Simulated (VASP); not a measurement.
# MgAlSb5 (P1) in VASP: single point with r2SCAN

Aim: the single point of MgAlSb5 with r2SCAN.

Everything below comes from runs of VASP 6.6.1. Logs are shortened: lines on timing, memory, paths and dates and some standing lists are left out, and cuts for length are marked.

## Step 1: Starting point

The typed cell holds 7 atoms: a = 4.469 Å, b = 6.578 Å, c = 6.169 Å, α = 88.18°, β = 109.40°, γ = 68.19°.

The cell was built by a generator and needn't be a form met in nature.

## Step 2: Single point, r2SCAN

Input file POSCAR:

```
MgAlSb5
1.0
    0.0964272000     -0.0058636300      4.4681871100
    4.7201779400     -3.9404201600      2.3380639800
    4.4346241300      3.7159254400     -2.1402564700
Mg Al Sb
1 1 5
Direct
    0.9825140000      0.0337260000      0.9605130000
    0.9778960000      0.5121310000      0.5114320000
    0.0501460000      0.7183470000      0.7488870000
    0.9738990000      0.2579720000      0.2418550000
    0.4438810000      0.4954310000      0.4608340000
    0.7499230000      0.7874310000      0.2526720000
    0.1668370000      0.2296030000      0.7535710000
```

Input file INCAR.step1:

```
ALGO = Normal
EDIFF = 1E-4
ENCUT = 520
GGA = PE
ISMEAR = -1
LASPH = True
LCHARG = False
LREAL = False
LWAVE = True
NBANDS = 24
NELM = 100
PREC = Accurate
SIGMA = 0.1
```

Input file INCAR.step2:

```
ALGO = Normal
EDIFF = 1E-6
ENCUT = 520
ISIF = 2
ISMEAR = -1
ISTART = 1
LASPH = True
LCHARG = False
LMIXTAU = True
LREAL = False
LWAVE = False
METAGGA = R2SCAN
NBANDS = 24
NELM = 100
PREC = Accurate
SIGMA = 0.1
```

Input file KPOINTS:

```
Automatic mesh
0
Gamma
  5 3 3
  0 0.5 0
```

Potentials or basis: VASP PAW PBE potentials, release 64 (Mg, Al, Sb).

Launch:

```
> cat potpaw_PBE.64/Mg/POTCAR potpaw_PBE.64/Al/POTCAR potpaw_PBE.64/Sb/POTCAR > POTCAR
> cp INCAR.step1 INCAR
> mpirun -np 1 vasp_std > vasp.out
> cp INCAR.step2 INCAR
> mpirun -np 1 vasp_std > vasp.out
```

OUTCAR:

```text
EDIFF = 1E-6
   ENCUT = 520
   ISIF = 2
   ISMEAR = -1
   ISTART = 1
   LASPH = True
   LREAL = False
   METAGGA = R2SCAN
   NELM = 100
   PREC = Accurate

 ion  position               nearest neighbor table
   1  0.983  0.034  0.961-   7 2.31   4 2.31   3 2.46   6 3.04   6 3.04   7 3.15   5 3.68
   2  0.978  0.512  0.511-   7 2.05   3 2.06   6 2.06   5 2.17   5 2.35   4 2.40
   3  0.050  0.718  0.749-   2 2.06   1 2.46   6 2.85   5 2.95   7 3.06   5 3.55   7 3.59   6 3.75

   4  0.974  0.258  0.242-   1 2.31   2 2.40   7 2.96   5 3.06   5 3.06   6 3.26   7 3.39   6 3.59
                             6 3.67
   5  0.444  0.495  0.461-   2 2.17   2 2.35   6 2.78   7 2.91   3 2.95   4 3.06   4 3.06   6 3.19
                             7 3.28   3 3.55   1 3.68
   6  0.750  0.787  0.253-   2 2.06   5 2.78   3 2.85   1 3.04   1 3.04   5 3.19   4 3.26   4 3.59
                             7 3.63   4 3.67   3 3.75
   7  0.167  0.230  0.754-   2 2.05   1 2.31   5 2.91   4 2.96   3 3.06   1 3.15   5 3.28   4 3.39
                             3 3.59   6 3.63

  LATTYP: Found a triclinic cell.
 ALAT       =     6.4340679622
 B/A-ratio  =     1.0224110580
 C/A-ratio  =     0.9587788712
 COS(alpha) =     0.0316865778
 COS(beta)  =     0.2631111075
 COS(gamma) =     0.7642853737

  Lattice vectors:

 A1 = (  -4.6237507400,   3.9345565300,   2.1301231300)
 A2 = (  -4.7201779400,   3.9404201600,  -2.3380639800)
 A3 = (  -4.4346241300,  -3.7159254400,   2.1402564700)

Analysis of symmetry for initial positions (statically):
=====================================================================
 Subroutine PRICEL returns:
 Original cell was already a primitive cell.

 Routine SETGRP: Setting up the symmetry group for a
 triclinic supercell.

 Subroutine GETGRP returns: Found  1 space group operations
 (whereof  1 operations were pure point group operations)
 out of a pool of  2 trial point group operations.

The static configuration has the point symmetry C_1 .

Analysis of symmetry for dynamics (positions and initial velocities):
=====================================================================
 Subroutine PRICEL returns:
 Original cell was already a primitive cell.

 Routine SETGRP: Setting up the symmetry group for a
 triclinic supercell.

 Subroutine GETGRP returns: Found  1 space group operations
 (whereof  1 operations were pure point group operations)
 out of a pool of  2 trial point group operations.

The dynamic configuration has the point symmetry C_1 .

 Subroutine INISYM returns: Found  1 space group operations
 (whereof  1 operations are pure point group operations),
 and found     1 'primitive' translations

----------------------------------------------------------------------------------------

                                     Primitive cell

  volume of cell :     156.3050

  direct lattice vectors                    reciprocal lattice vectors
     0.096427200 -0.005863630  4.468187110    -0.001628621  0.130967169  0.224011431
     4.720177940 -3.940420160  2.338063980     0.106144385 -0.128089994 -0.002458778
     4.434624130  3.715925440 -2.140256470     0.112554445  0.133490178 -0.002253839

  length of vectors
     4.469231325  6.578262232  6.168848418     0.259492144  0.166372241  0.174623053

  position of ions in fractional coordinates (direct lattice)
     0.982514000  0.033726000  0.960513000
     0.977896000  0.512131000  0.511432000
     0.050146000  0.718347000  0.748887000
     0.973899000  0.257972000  0.241855000
     0.443881000  0.495431000  0.460834000
     0.749923000  0.787431000  0.252672000
     0.166837000  0.229603000  0.753571000

  ion indices of the primitive-cell ions
   primitive index   ion index
                 1           1
                 2           2
                 3           3
                 4           4
                 5           5
                 6           6
                 7           7

----------------------------------------------------------------------------------------

 KPOINTS: Automatic mesh

Automatic generation of k-mesh.
 Grid dimensions read from file:
 generate k-points for:    5    3    3

 Generating k-lattice:

  Cartesian coordinates                     Fractional coordinates (reciprocal lattice)
    -0.000325724  0.026193434  0.044802286     0.200000000  0.000000000  0.000000000
     0.035381462 -0.042696665 -0.000819593     0.000000000  0.333333333 -0.000000000
     0.037518148  0.044496726 -0.000751280     0.000000000  0.000000000  0.333333333

  Length of vectors
     0.051898429  0.055457414  0.058207684

  Shift w.r.t. Gamma in fractional coordinates (k-lattice)
     0.000000000  0.500000000  0.000000000

 Subroutine IBZKPT returns following result:
 ===========================================

 Found     23 irreducible k-points:

 Following reciprocal coordinates:
            Coordinates               Weight
  0.000000  0.166667 -0.000000      2.000000
  0.200000  0.166667  0.000000      2.000000
  0.400000  0.166667  0.000000      2.000000
 -0.400000  0.166667  0.000000      2.000000
 -0.200000  0.166667 -0.000000      2.000000
  0.000000  0.500000 -0.000000      1.000000
[... 15 lines left out ...]
 -0.400000 -0.166667  0.333333      2.000000
 -0.200000 -0.166667  0.333333      2.000000
   k-points           NKPTS =     23   k-points in BZ     NKDIM =     23   number of bands    NBANDS=     24
   number of dos      NEDOS =    301   number of ions     NIONS =      7
   total plane-waves  NPLWV =  86400
   dimension x,y,z NGX =    36 NGY =   50 NGZ =   48
   dimension x,y,z NGXF=    72 NGYF=  100 NGZF=   96
   ions per type =               1   1   5
   NGX,Y,Z   is equivalent  to a cutoff of  13.39, 12.64, 12.94 a.u.
   NGXF,Y,Z  is equivalent  to a cutoff of  26.78, 25.27, 25.87 a.u.
 SYSTEM =  unknown system
   PREC   = accura    normal or accurate (medium, high low for compatibility)
   ISTART =      1    job   : 0-new  1-cont  2-samecut
   ICHARG =      0    charge: 1-file 2-atom 10-const
   ISPIN  =      1    spin polarized calculation?
   LNONCOLLINEAR =      F non collinear calculations
   LSORBIT =      F    spin-orbit coupling
   LASPH  =      T    aspherical Exc in radial PAW
   ENCUT  =  520.0 eV  38.22 Ry    6.18 a.u.   8.31 12.23 11.47*2*pi/ulx,y,z
   NELM   =    100;   NELMIN=  2; NELMDL=  0     # of ELM steps
   EDIFF  = 0.1E-05   stopping-criterion for ELM
   LREAL  =      F    real-space projection
   EDIFFG = 0.1E-04   stopping-criterion for IOM
   NSW    =      0    number of steps for IOM
   IBRION =     -1    ionic relax: 0-MD 1-quasi-New 2-CG
   NFREE  =      0    steps in history (QN), initial steepest desc. (CG)
   ISIF   =      2    stress and relaxation
   ISYM   =      2    0-nonsym 1-usesym 2-fastsym
   POTIM  = 0.5000    time-step for ionic-motion
   TEBEG  =    0.0;   TEEND  =   0.0 temperature during run
   PSTRESS=    0.0 pullay stress
   NELECT =      30.0000    total number of electrons
   NUPDOWN=      -1.0000    fix difference up-down
   EMIN   =  10.00;   EMAX   =-10.00  energy-range for DOS
   EFERMI =   0.00;   METHOD = LEGACY
   ISMEAR =    -1;   SIGMA  =   0.10  broadening in eV -4-tet -1-fermi 0-gaus
   EFERMI_NEDOS =   21; number of points for ismear=-14 and -15
   IALGO  =     38    algorithm
   IMIX   =      4    mixing-type and parameters
     AMIX     =   0.40;   BMIX     =  1.00
     AMIX_MAG =   1.60;   BMIX_MAG =  1.00
  volume/ion in A,a.u.               =      22.33       150.69
  Fermi-wavevector in a.u.,A,eV,Ry     =   0.944331  1.784527 12.133147  0.891761
  Thomas-Fermi vector in A             =   2.072125
   LORBIT       =      0    0 simple, 1 ext, 2 COOP (PROOUT), +10 PAW based schemes
   METAGGA = R2SCAN    functional components
   LHFCALC =     F    Hartree Fock is set to
   AEXX    =    0.0000 exact exchange contribution
   IVDW    =     0    specifies the selected vdW correction
   LEPSILON=     F    determine dielectric tensor
   LRPA    =     F    only Hartree local field effects (RPA)
 non-spin polarized calculation
  energy-cutoff  :      520.00
  volume of cell :      156.31
 maximum number of plane-waves:      4220
 NGX is ok and might be reduce to    36
   NGX = 17   NGY = 25   NGZ = 23

 number of electron      30.0000000 magnetization

 Free energy of the ion-electron system (eV)
  ---------------------------------------------------
  ext. energy  EPLUGINS =         0.00000000
  ---------------------------------------------------
  free energy    TOTEN  =      -122.92540987 eV

  energy without entropy =     -122.81374724  energy(sigma->0) =     -122.86957856

 E-fermi :   8.6897     XC(G=0): -10.5903

 val. band max:        8.6840748874   @ k =  -0.2000   0.1667   0.3333
 cond. band min:       8.7288935104   @ k =   0.2000   0.1667   0.3333
 fundamental gap:      0.0448186230
 Fermi energy:         8.6896729410

 k-point     1 :       0.0000    0.1667   -0.0000
  band No.  band energies     occupation
      1      -6.9071      2.00000
      2      -3.4087      2.00000
      3      -2.1309      2.00000
      4      -0.7520      2.00000
      5       0.3693      2.00000
      6       1.8694      2.00000
[... 16 lines left out ...]
     23      13.9569      0.00000
     24      14.3605      0.00000

 k-point     2 :       0.2000    0.1667    0.0000
  band No.  band energies     occupation
      1      -6.6622      2.00000
      2      -3.1187      2.00000
      3      -2.1654      2.00000
      4      -1.2755      2.00000
      5       0.2431      2.00000
      6       0.5642      2.00000
[... 16 lines left out ...]
     23      13.9779      0.00000
     24      14.4027      0.00000

 k-point     3 :       0.4000    0.1667    0.0000
  band No.  band energies     occupation
      1      -5.9474      2.00000
      2      -3.6096      2.00000
      3      -2.2068      2.00000
      4      -1.9503      2.00000
      5       0.0994      2.00000
      6       0.8940      2.00000
[... 16 lines left out ...]
     23      14.4251      0.00000
     24      14.7138      0.00000

 k-point     4 :      -0.4000    0.1667    0.0000
  band No.  band energies     occupation
      1      -5.8527      2.00000
      2      -3.7312      2.00000
      3      -2.4433      2.00000
      4      -1.9726      2.00000
      5       0.0136      2.00000
      6       1.3629      2.00000
[... 16 lines left out ...]
     23      14.4240      0.00000
     24      14.8050      0.00000

 k-point     5 :      -0.2000    0.1667   -0.0000
  band No.  band energies     occupation
      1      -6.5626      2.00000
      2      -3.6163      2.00000
      3      -2.1244      2.00000
      4      -0.9932      2.00000
      5       0.1067      2.00000
      6       1.0530      2.00000
[... 16 lines left out ...]
     23      13.5839      0.00000
     24      14.0783      0.00000

 k-point     6 :       0.0000    0.5000   -0.0000
  band No.  band energies     occupation
      1      -6.7572      2.00000
      2      -4.0499      2.00000
      3      -1.9630      2.00000
      4      -0.3902      2.00000
      5       0.4166      2.00000
      6       1.4147      2.00000
[... 16 lines left out ...]
     23      13.2662      0.00000
     24      13.5377      0.00000
[... 352 lines left out ...]
 k-point    20 :       0.2000   -0.1667    0.3333
  band No.  band energies     occupation
      1      -6.4157      2.00000
      2      -3.3792      2.00000
      3      -2.8976      2.00000
      4      -1.1590      2.00000
      5      -0.7620      2.00000
      6       2.0791      2.00000
[... 16 lines left out ...]
     23      13.4927      0.00000
     24      13.9319      0.00000

 k-point    21 :       0.4000   -0.1667    0.3333
  band No.  band energies     occupation
      1      -5.7889      2.00000
      2      -3.6616      2.00000
      3      -2.4483      2.00000
      4      -2.0425      2.00000
      5      -0.8428      2.00000
      6       1.6133      2.00000
[... 16 lines left out ...]
     23      14.2275      0.00000
     24      14.8473      0.00000

 k-point    22 :      -0.4000   -0.1667    0.3333
  band No.  band energies     occupation
      1      -5.9464      2.00000
      2      -3.5361      2.00000
      3      -2.1813      2.00000
      4      -1.9391      2.00000
      5      -0.4388      2.00000
      6       1.0104      2.00000
[... 16 lines left out ...]
     23      14.4633      0.00000
     24      14.9100      0.00000

 k-point    23 :      -0.2000   -0.1667    0.3333
  band No.  band energies     occupation
      1      -6.5708      2.00000
      2      -3.1871      2.00000
      3      -2.6053      2.00000
      4      -1.2319      2.00000
      5      -0.0637      2.00000
      6       1.2951      2.00000
[... 16 lines left out ...]
     23      13.8042      0.00000
     24      14.4365      0.00000

------------------------ aborting loop because EDIFF is reached ----------------------------------------

  FORCE on cell =-STRESS in cart. coord.  units (eV):
  Direction    XX          YY          ZZ          XY          YZ          ZX
  --------------------------------------------------------------------------------------
  -------------------------------------------------------------------------------------
  Total       55.0430018     60.9956054     40.8751966     -3.1429795    -10.3631567      3.2610717
  in kB      564.2086766    625.2247998    418.9840636    -32.2165622   -106.2257274     33.4270459
  external PRESSURE =     536.1391800 kB  Pullay stress =       0.0000000 kB

 VOLUME and BASIS-vectors are now :
 -----------------------------------------------------------------------------
  energy-cutoff  :      520.00
  volume of cell :      156.31
      direct lattice vectors                 reciprocal lattice vectors
     0.096427200 -0.005863630  4.468187110    -0.001628621  0.130967169  0.224011431
     4.720177940 -3.940420160  2.338063980     0.106144385 -0.128089994 -0.002458778
     4.434624130  3.715925440 -2.140256470     0.112554445  0.133490178 -0.002253839

 POSITION                                       TOTAL-FORCE (eV/Angst)
 -----------------------------------------------------------------------------------
      4.51345      3.43054      2.41317        -1.980452      2.261762     -3.162558
      4.77965     -0.12330      4.47222        -5.851351      0.471232     -4.007440
      6.71659     -0.04807      0.30079        10.716579      1.056462      1.419485
      2.38412     -0.12351      4.43709        -0.691406      0.153632     -0.704426
      4.42495     -0.24238      2.15539        -1.716353     -0.358246      4.498115
      4.90963     -2.16830      4.65108         0.866733    -13.296983      0.319451
      4.44166      1.89450     -0.33055        -1.343750      9.712141      1.637373
 -----------------------------------------------------------------------------------
    total drift:                               -0.002773      0.000268     -0.000921

  FREE ENERGIE OF THE ION-ELECTRON SYSTEM (eV)
  ---------------------------------------------------
  free  energy   TOTEN  =      -122.9254098724 eV

  energy  without entropy=     -122.8137472380  energy(sigma->0) =     -122.86957856
```

Run time: 4.7 min. Hardware: 1 thread of Intel Xeon Platinum 8375C at 2.90GHz (Ice Lake), shared host; peak memory 0.35 GiB.

What came out:

```
Free energy            : -122.9254 eV
Pressure               : 53.6 GPa
Largest force          : 13.329 eV/Å
Band gap on the k mesh : none (metal or under the smearing width)
```

Forces on the atoms (eV/Å):
```
Mg   -1.980   2.262  -3.163
Al   -5.851   0.471  -4.007
Sb   10.717   1.056   1.419
Sb   -0.691   0.154  -0.704
Sb   -1.716  -0.358   4.498
Sb    0.867 -13.297   0.319
Sb   -1.344   9.712   1.637
```

Levels at points of the mesh, in eV from the Fermi level:
| k point | band 13 | band 14 | band 15 | band 16 | band 17 | band 18 |
| --- | --- | --- | --- | --- | --- | --- |
| (0.00, 0.50, 0.00) | -1.31 | -1.13 | -1.01 | -0.20 | 0.83 | 1.42 |

Caveat: the k mesh is coarse (spacing up to 0.37 Å⁻¹), so the values aren't converged; the pressure on the cell as given is tens of GPa; the PAW data sets were made with another functional, which shifts forces and pressure a little. Spin-orbit coupling is left out, which matters for the levels of Sb.
